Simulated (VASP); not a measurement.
Computed with PBEsol GGA, VASP's PBE PAW potentials (set 64) (plane waves; VASP). For the first row: Numerical set-up: 400 eV cut-off, 9×9×9 Γ-centred mesh, tetrahedra with Blöchl corrections, potentials Ge_d Pt.

```json
[
 {"system": "Ge2Pt (hypothetical cell relaxed from the C54 structure, space group Fddd; the real compound has a CaCl2-type structure)", "energy (eV/atom)": "-5.6436"},
 {"system": "Ge (diamond)", "energy (eV/atom)": "-4.9367"},
 {"system": "Pt (fcc)", "energy (eV/atom)": "-6.9625"}
]
```

The references are the elements' solids at the same level; no temperature or zero-point terms are added.   Spin-orbit coupling is left out, though Pt is a heavy element.

Question: What is the formation energy per atom of Ge$_{2}$Pt in this hypothetical structure?

Answer: The references average (4×(-4.9367) + 2×(-6.9625))/6 = -5.6120 eV, so the formation energy is -5.6436 − (-5.6120) = -0.032 eV/atom.
